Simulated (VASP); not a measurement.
Ta2C:

```
CELL_PARAMETERS angstrom
3.10590 0.00000 0.00000
-1.55295 2.68979 0.00000
0.00000 0.00000 4.94640
ATOMIC_POSITIONS crystal
Ta 0.66667 0.33333 0.74799
Ta 0.33333 0.66667 0.25201
C 0.00000 0.00000 0.00000
```

| Quantity | Value |
| --- | --- |
| Program | VASP 6.6.1 |
| Task | single point |
| Functional | PBEsol |
| Potentials or basis | VASP PAW PBE potentials, release 64 (Ta_pv, C) |
| Cutoff | 520 eV |
| k mesh | 10 × 10 × 6 |
| Occupations | fermi-dirac, width 0.05 eV |
| Spin | no spin polarisation |

On this cell: pressure -2.6 GPa; largest force 0.046 eV/Å; band gap on the k mesh none (metal or under the smearing width).

The same run follows on a disturbed copy (atoms moved at random, drawn with an rms of 0.05 Å):

```
CELL_PARAMETERS angstrom
3.10590 0.00000 0.00000
-1.55295 2.68979 0.00000
0.00000 0.00000 4.94640
ATOMIC_POSITIONS crystal
Ta 0.67865 0.34142 0.75177
Ta 0.32986 0.66621 0.25917
C 0.01100 0.99955 0.00600
```

Question: What does the disturbed cell give?

Answer: The energy (extrapolated to zero smearing) moves by +4.6 meV/atom; pressure -3.0 GPa; largest force 0.549 eV/Å; band gap on the k mesh none (metal or under the smearing width).

Forces on the atoms (eV/Å):
```
Ta   0.069 -0.223  0.213
Ta   0.430 -0.001 -0.159
C   -0.498  0.224 -0.055
```

Stress tensor (GPa, compression positive):
```
-2.61  0.02  0.99
 0.02 -2.71  0.59
 0.99  0.59 -3.77
```

Caveats: the PAW data sets were made with another functional, which shifts forces and pressure a little.

Cost: of two timed runs behind this (PBEsol single point; inputs of 3 atoms), the shorter needed 30 s of wall time and the longer 1.7 min, on one MPI rank of Intel Xeon 6975P-C (Granite Rapids). Launch command: `mpirun -np 1 vasp_std > vasp.out`. The hosts were shared, so the times are rough.
